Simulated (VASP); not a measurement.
Level of theory: LDA (Ceperley-Alder, Perdew-Zunger), VASP's LDA PAW potentials (set 64) (plane waves; VASP).

Gaps are without spin-orbit coupling.

Task: Order these relaxed crystals by band gap, smallest first: LiAgF2, R-3m (166); ZrS2, P-3m1 (164); C, C2/m (12), graphite layers in ABC stacking; MgZnS2, P-4m2 (115).

Result: C, C2/m (12) (semimetal, no gap), ZrS2, P-3m1 (164) (0.46 eV), LiAgF2, R-3m (166) (1.78 eV), MgZnS2, P-4m2 (115) (2.62 eV)
